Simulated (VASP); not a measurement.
Given:

```
Al3Zr
1.0
    4.07069     0.00000     0.00000
    0.00000     4.07069     0.00000
    0.00000     0.00000     4.07069
Zr Al
1 3
Direct
  0.00000   0.00000   0.00000
  0.00000   0.50000   0.50000
  0.50000   0.00000   0.50000
  0.50000   0.50000   0.00000
```

Method: PBEsol GGA, VASP's PBE PAW potentials (set 64) (plane waves; VASP). Run with 530 eV cut-off, 7×7×7 Γ-centred mesh, first-order Methfessel-Paxton smearing of 0.10 eV, potentials Zr_sv Al.

Finite-difference elastic constants of metals are sensitive to mesh and smearing; shear constants can be off by tens of GPa.

Q: Give the elastic stiffness tensor with the ions relaxed (GPa, in the frame of the cell).

A: 
|  | xx | yy | zz | yz | xz | xy |
|---|---|---|---|---|---|---|
| xx | 173 | 77.1 | 77.1 | 0.0 | 0.0 | 0.0 |
| yy | 77.1 | 173 | 77.1 | 0.0 | 0.0 | 0.0 |
| zz | 77.1 | 77.1 | 173 | 0.0 | 0.0 | 0.0 |
| yz | 0.0 | 0.0 | 0.0 | 39.4 | 0.0 | 0.0 |
| xz | 0.0 | 0.0 | 0.0 | 0.0 | 39.4 | 0.0 |
| xy | 0.0 | 0.0 | 0.0 | 0.0 | 0.0 | 39.4 |

Q: What does the run give for the Hill bulk modulus, Hill shear modulus, Young's modulus, Poisson's ratio?

A: 
Hill bulk modulus: 109 GPa
Hill shear modulus: 42.7 GPa
Young's modulus: 113 GPa
Poisson's ratio: 0.327

The structure comes from a computed database's ZrAl3 entry (Pm-3m); how it stands against other phases isn't given here. It was relaxed first. The electron count is odd and the run is not spin-polarised, which forces a metal.
